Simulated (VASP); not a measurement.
# LuNi2 (P1) in VASP: single point with PBE

Aim: the single point of LuNi2 with PBE.

Program: VASP 6.6.1. These are calculated values, not measurements. Logs are shortened: lines on timing, memory, paths and dates and some standing lists are left out, and cuts for length are marked.

### Step 1. The cell of the first run

The typed cell holds 6 atoms: a = 5.393 Å, b = 5.362 Å, c = 5.314 Å, α = 59.71°, β = 59.86°, γ = 59.59°.

### Step 2. Single point, PBE

File POSCAR:

```
LuNi2
1.0
   -0.0037410000      3.7971580000      3.8295450000
    3.7744420000      0.0168270000      3.8089770000
    3.7566570000      3.7588050000      0.0346120000
Ni Lu
4 2
Direct
    0.6490160000      0.6352450000      0.6231730000
    0.1416940000      0.6207330000      0.6469450000
    0.6178080000      0.6388400000      0.1508560000
    0.6290280000      0.0987790000      0.6243900000
    0.0334300000      0.9901760000      0.0014810000
    0.2805650000      0.2364050000      0.2280870000
```

File INCAR.step1:

```
SYSTEM = LuNi2
PREC     = Accurate       ! precision mode
ENCUT    = 520            ! plane-wave cutoff, eV
EDIFF    = 1E-6           ! SCF threshold, eV
ISMEAR   = -1             ! smearing method
SIGMA    = 0.1            ! smearing width, eV
LREAL    = .FALSE.        ! projectors in reciprocal space
LASPH    = .TRUE.         ! aspherical terms in the spheres
NELM     = 100            ! most SCF steps
ALGO     = Normal         ! electronic algorithm
ISIF     = 2              ! what is computed and relaxed
LWAVE    = .FALSE.        ! write WAVECAR
LCHARG   = .TRUE.         ! write CHGCAR
LMAXMIX  = 4              ! l up to which the mixer works
GGA      = PE             ! functional
NBANDS   = 54             ! bands
```

File KPOINTS.step1:

```
regular mesh
0
G
  4 4 4
  0 0 0
```

File INCAR.step2:

```
SYSTEM = LuNi2
PREC     = Accurate       ! precision mode
ENCUT    = 520            ! plane-wave cutoff, eV
EDIFF    = 1E-6           ! SCF threshold, eV
ISMEAR   = -5             ! smearing method
SIGMA    = 0.1            ! smearing width, eV
LREAL    = .FALSE.        ! projectors in reciprocal space
LASPH    = .TRUE.         ! aspherical terms in the spheres
NELM     = 100            ! most SCF steps
ALGO     = Normal         ! electronic algorithm
ISIF     = 2              ! what is computed and relaxed
LWAVE    = .FALSE.        ! write WAVECAR
LCHARG   = .FALSE.        ! write CHGCAR
LMAXMIX  = 4              ! l up to which the mixer works
GGA      = PE             ! functional
LORBIT   = 10             ! projections on sites
NBANDS   = 54             ! bands
NEDOS    = 2001           ! points of the DOS
ICHARG   = 11             ! starting density
```

File KPOINTS.step2:

```
regular mesh
0
G
  6 6 6
  0 0 0
```

Potentials or basis: VASP PAW PBE potentials, release 64 (Ni, Lu).

On the command line:

```
$ cat potpaw_PBE.64/Ni/POTCAR potpaw_PBE.64/Lu/POTCAR > POTCAR
$ cp INCAR.step1 INCAR
$ cp KPOINTS.step1 KPOINTS
$ mpirun -np 1 vasp_std > vasp.out
$ cp INCAR.step2 INCAR
$ cp KPOINTS.step2 KPOINTS
$ mpirun -np 1 vasp_std > vasp.out
```

OUTCAR:

```text
SYSTEM = LuNi2
   PREC = Accurate
   ENCUT = 520
   EDIFF = 1E-6
   ISMEAR = -5
   LREAL = .FALSE.
   LASPH = .TRUE.
   NELM = 100
   ISIF = 2
   GGA = PE
   LORBIT = 10
   ICHARG = 11

 ion  position               nearest neighbor table
   1  0.649  0.635  0.623-   4 2.44   3 2.59   2 2.68   2 2.71   3 2.73   4 2.93   5 3.07   5 3.10
                             6 3.10   6 3.13   5 3.20   6 3.25
   2  0.142  0.621  0.647-   3 2.60   4 2.66   1 2.68   4 2.71   1 2.71   3 2.75   6 2.95   5 3.05
                             5 3.13   6 3.14   5 3.16   6 3.34
   3  0.618  0.639  0.151-   1 2.59   2 2.60   4 2.63   4 2.71   1 2.73   2 2.75   6 2.90   5 3.02
                             5 3.19   6 3.22   6 3.23   5 3.30
   4  0.629  0.099  0.624-   1 2.44   3 2.63   2 2.66   2 2.71   3 2.71   1 2.93   5 2.99   6 3.05
                             5 3.08   6 3.08   6 3.31   5 3.32
   5  0.033  0.990  0.001-   4 2.99   3 3.02   2 3.05   1 3.07   4 3.08   1 3.10   2 3.13   6 3.16
                             2 3.16   3 3.19   1 3.20   6 3.29   3 3.30   6 3.31   4 3.32   6 3.35
   6  0.281  0.236  0.228-   3 2.90   2 2.95   4 3.05   4 3.08   1 3.10   1 3.13   2 3.14   5 3.16
                             3 3.22   3 3.23   1 3.25   5 3.29   5 3.31   4 3.31   2 3.34   5 3.35

  LATTYP: Found a triclinic cell.
 ALAT       =     5.3149362002
 B/A-ratio  =     1.0056030958
 C/A-ratio  =     0.9998891567
 COS(alpha) =     0.0005950409
 COS(beta)  =     0.4909793264
 COS(gamma) =     0.4976085402

  Lattice vectors:

 A1 = (  -0.0177850000,   3.7419780000,  -3.7743650000)
 A2 = (  -3.7781830000,   3.7803310000,   0.0205680000)
 A3 = (   3.7566570000,   3.7588050000,   0.0346120000)

Analysis of symmetry for initial positions (statically):
=====================================================================
 Subroutine PRICEL returns:
 Original cell was already a primitive cell.

 Routine SETGRP: Setting up the symmetry group for a
 triclinic supercell.

 Subroutine GETGRP returns: Found  1 space group operations
 (whereof  1 operations were pure point group operations)
 out of a pool of  2 trial point group operations.

The static configuration has the point symmetry C_1 .

Analysis of symmetry for dynamics (positions and initial velocities):
=====================================================================
 Subroutine PRICEL returns:
 Original cell was already a primitive cell.

 Routine SETGRP: Setting up the symmetry group for a
 triclinic supercell.

 Subroutine GETGRP returns: Found  1 space group operations
 (whereof  1 operations were pure point group operations)
 out of a pool of  2 trial point group operations.

The dynamic configuration has the point symmetry C_1 .

 Subroutine INISYM returns: Found  1 space group operations
 (whereof  1 operations are pure point group operations),
 and found     1 'primitive' translations

----------------------------------------------------------------------------------------

                                     Primitive cell

  volume of cell :     107.9803

  direct lattice vectors                    reciprocal lattice vectors
    -0.003741000  3.797158000  3.829545000    -0.132585499  0.131305263  0.130803311
     3.774442000  0.016827000  3.808977000     0.132089726 -0.133231887  0.132234162
     3.756657000  3.758805000  0.034612000     0.133347012  0.133993400 -0.132729935

  length of vectors
     5.392943332  5.362369005  5.314347075     0.227880436  0.229530619  0.230982451

  position of ions in fractional coordinates (direct lattice)
     0.649016000  0.635245000  0.623173000
     0.141694000  0.620733000  0.646945000
     0.617808000  0.638840000  0.150856000
     0.629028000  0.098779000  0.624390000
     0.033430000  0.990176000  0.001481000
     0.280565000  0.236405000  0.228087000

  ion indices of the primitive-cell ions
   primitive index   ion index
                 1           1
                 2           2
                 3           3
                 4           4
                 5           5
                 6           6

----------------------------------------------------------------------------------------

 KPOINTS: regular mesh

Automatic generation of k-mesh.
 Grid dimensions read from file:
 generate k-points for:    6    6    6

 Generating k-lattice:

  Cartesian coordinates                     Fractional coordinates (reciprocal lattice)
    -0.022097583  0.021884211  0.021800552     0.166666667  0.000000000 -0.000000000
     0.022014954 -0.022205315  0.022039027     0.000000000  0.166666667  0.000000000
     0.022224502  0.022332233 -0.022121656     0.000000000  0.000000000  0.166666667

  Length of vectors
     0.037980073  0.038255103  0.038497075

  Shift w.r.t. Gamma in fractional coordinates (k-lattice)
     0.000000000  0.000000000  0.000000000

 TETIRR: Found    648 inequivalent tetrahedra from     1296

 Subroutine IBZKPT returns following result:
 ===========================================

 Found    112 irreducible k-points:

 Following reciprocal coordinates:
            Coordinates               Weight
  0.000000  0.000000  0.000000      1.000000
  0.166667  0.000000 -0.000000      2.000000
  0.333333  0.000000  0.000000      2.000000
  0.500000  0.000000  0.000000      1.000000
  0.000000  0.166667 -0.000000      2.000000
  0.166667  0.166667 -0.000000      2.000000
[... 16 lines left out ...]
  0.333333 -0.000000  0.166667      2.000000
  0.500000  0.000000  0.166667      2.000000
 [... further k-points ...]
   k-points           NKPTS =    112   k-points in BZ     NKDIM =    112   number of bands    NBANDS=     54
   number of dos      NEDOS =   2001   number of ions     NIONS =      6
   total plane-waves  NPLWV =  64000
   dimension x,y,z NGX =    40 NGY =   40 NGZ =   40
   dimension x,y,z NGXF=    80 NGYF=   80 NGZF=   80
   ions per type =               4   2
   NGX,Y,Z   is equivalent  to a cutoff of  12.33, 12.40, 12.51 a.u.
   NGXF,Y,Z  is equivalent  to a cutoff of  24.66, 24.80, 25.03 a.u.
 SYSTEM =  LuNi2
   PREC   = accura    normal or accurate (medium, high low for compatibility)
   ISTART =      0    job   : 0-new  1-cont  2-samecut
   ICHARG =     11    charge: 1-file 2-atom 10-const
   ISPIN  =      1    spin polarized calculation?
   LNONCOLLINEAR =      F non collinear calculations
   LSORBIT =      F    spin-orbit coupling
   LASPH  =      T    aspherical Exc in radial PAW
   ENCUT  =  520.0 eV  38.22 Ry    6.18 a.u.  10.03  9.97  9.88*2*pi/ulx,y,z
   NELM   =    100;   NELMIN=  2; NELMDL=  0     # of ELM steps
   EDIFF  = 0.1E-05   stopping-criterion for ELM
   LREAL  =      F    real-space projection
   EDIFFG = 0.1E-04   stopping-criterion for IOM
   NSW    =      0    number of steps for IOM
   IBRION =     -1    ionic relax: 0-MD 1-quasi-New 2-CG
   NFREE  =      0    steps in history (QN), initial steepest desc. (CG)
   ISIF   =      2    stress and relaxation
   ISYM   =      2    0-nonsym 1-usesym 2-fastsym
   POTIM  = 0.5000    time-step for ionic-motion
   TEBEG  =    0.0;   TEEND  =   0.0 temperature during run
   PSTRESS=    0.0 pullay stress
   NELECT =      90.0000    total number of electrons
   NUPDOWN=      -1.0000    fix difference up-down
   EMIN   =  10.00;   EMAX   =-10.00  energy-range for DOS
   EFERMI =   0.00;   METHOD = LEGACY
   ISMEAR =    -5;   SIGMA  =   0.10  broadening in eV -4-tet -1-fermi 0-gaus
   EFERMI_NEDOS =   21; number of points for ismear=-14 and -15
   IALGO  =     38    algorithm
   IMIX   =      4    mixing-type and parameters
     AMIX     =   0.40;   BMIX     =  1.00
     AMIX_MAG =   1.60;   BMIX_MAG =  1.00
  volume/ion in A,a.u.               =      18.00       121.45
  Fermi-wavevector in a.u.,A,eV,Ry     =   1.540663  2.911430 32.295346  2.373641
  Thomas-Fermi vector in A             =   2.646718
   LORBIT       =     10    0 simple, 1 ext, 2 COOP (PROOUT), +10 PAW based schemes
   GGA     = PE    functional components
   LHFCALC =     F    Hartree Fock is set to
   AEXX    =    0.0000 exact exchange contribution
   IVDW    =     0    specifies the selected vdW correction
   LEPSILON=     F    determine dielectric tensor
   LRPA    =     F    only Hartree local field effects (RPA)
 non-spin polarized calculation
 Fermi weights with tetrahedron method with Bloechl corrections
  energy-cutoff  :      520.00
  volume of cell :      107.98
 maximum number of plane-waves:      2920

 number of electron      90.0000010 magnetization

 Free energy of the ion-electron system (eV)
  ---------------------------------------------------
  ext. energy  EPLUGINS =         0.00000000
  ---------------------------------------------------
  free energy    TOTEN  =       -32.58709050 eV

  energy without entropy =      -32.58709050  energy(sigma->0) =      -32.58709050

 E-fermi :   4.5870     XC(G=0): -11.5232

 val. band max:        4.5793848937   @ k =   0.0000   0.0000   0.0000
 cond. band min:       4.5722450948   @ k =   0.5000   0.1667   0.5000
 fundamental gap:     -0.0071397989
 Fermi energy:         4.5870013677

 k-point     1 :       0.0000    0.0000    0.0000
  band No.  band energies     occupation
      1     -51.7164      2.00000
      2     -51.6740      2.00000
      3     -22.5348      2.00000
      4     -22.4435      2.00000
      5     -22.4174      2.00000
      6     -22.2559      2.00000
[... 46 lines left out ...]
     53       9.2656      0.00000
     54       9.8193      0.00000
[... 1309 lines left out ...]
     53       8.7350      0.00000
     54       8.8895      0.00000

 [... further k-points ...]

------------------------ aborting loop because EDIFF is reached ----------------------------------------

  FORCE on cell =-STRESS in cart. coord.  units (eV):
  Direction    XX          YY          ZZ          XY          YZ          ZX
  --------------------------------------------------------------------------------------
  -------------------------------------------------------------------------------------
  Total       -6.5807443     -7.1816516     -7.0025236      0.3763450      0.2534704      0.8628580
  in kB      -97.6430079   -106.5590804   -103.9012366      5.5840878      3.7609143     12.8028143
  external PRESSURE =    -102.7011083 kB  Pullay stress =       0.0000000 kB

 VOLUME and BASIS-vectors are now :
 -----------------------------------------------------------------------------
  energy-cutoff  :      520.00
  volume of cell :      107.98
      direct lattice vectors                 reciprocal lattice vectors
    -0.003741000  3.797158000  3.829545000    -0.132585499  0.131305263  0.130803311
     3.774442000  0.016827000  3.808977000     0.132089726 -0.133231887  0.132234162
     3.756657000  3.758805000  0.034612000     0.133347012  0.133993400 -0.132729935

 POSITION                                       TOTAL-FORCE (eV/Angst)
 -----------------------------------------------------------------------------------
      4.73631      4.81749      4.92664        -0.191838      0.029518     -0.391068
      4.77274      2.98022      2.92937        -0.090663     -0.164579     -0.052468
      2.97567      2.92370      4.80447        -0.427749      0.029067      0.046685
      2.71610      4.73714      2.80675         0.436391      0.108351      0.487177
      3.74280      0.14917      3.89963        -0.144736     -0.323819     -0.225141
      1.74809      1.92666      1.98279         0.418596      0.321462      0.134815
 -----------------------------------------------------------------------------------
    total drift:                               -0.010201      0.006889      0.001085

  FREE ENERGIE OF THE ION-ELECTRON SYSTEM (eV)
  ---------------------------------------------------
  free  energy   TOTEN  =       -32.5870905009 eV

  energy  without entropy=      -32.5870905009  energy(sigma->0) =      -32.58709050

 total charge

# of ion       s       p       d       f       tot
--------------------------------------------------
    1        0.455   0.320   8.309   0.000   9.084
    2        0.450   0.318   8.306   0.000   9.074
    3        0.452   0.323   8.305   0.000   9.080
    4        0.457   0.325   8.307   0.000   9.090
    5        2.311   6.055   0.726  13.976  23.068
    6        2.312   6.055   0.729  13.977  23.073
--------------------------------------------------
tot          6.437  13.396  34.682  27.953  82.469
```

Run time: 13 min. Hardware: 1 thread of Intel Xeon Platinum 8488C (Sapphire Rapids), shared host; peak memory 0.63 GiB.

Results:

| Item | Value |
| --- | --- |
| Valence electrons inside the program's atomic spheres | Ni 9.08, 9.07, 9.09 (each value once); Lu 23.07 |

Levels at points of the mesh, in eV from the Fermi level:
```csv
k point,band 41,band 42,band 43,band 44,band 45,band 46,band 47,band 48,band 49,band 50
"(0.00, 0.00, 0.00)",-0.38,-0.29,-0.20,-0.09,-0.01,0.09,0.12,0.17,0.88,1.56
"(0.50, 0.00, 0.00)",-0.71,-0.62,-0.57,-0.06,0.57,0.88,0.98,1.10,1.16,1.31
"(0.00, 0.50, 0.00)",-0.72,-0.60,-0.55,-0.04,0.55,0.86,0.95,1.08,1.18,1.31
"(0.50, 0.50, 0.00)",-0.78,-0.70,-0.62,-0.52,-0.22,-0.12,0.99,1.09,1.78,1.84
"(0.00, 0.00, 0.50)",-0.70,-0.64,-0.56,-0.07,0.53,0.91,0.99,1.09,1.23,1.33
"(0.50, 0.00, 0.50)",-0.70,-0.66,-0.61,-0.57,-0.22,-0.12,0.96,1.04,1.81,1.89
"(0.00, 0.50, 0.50)",-0.82,-0.71,-0.63,-0.53,-0.19,-0.14,0.91,1.11,1.82,1.91
"(0.50, 0.50, 0.50)",-0.77,-0.67,-0.60,-0.07,0.61,0.81,0.88,1.01,1.12,1.32
```

Caveat: the k points lie up to 0.36 Å⁻¹ apart; spin-orbit coupling is left out, which moves the levels of the heavy elements. Spin polarisation is off, so any magnetic state and its effect on volume and gap are missing.
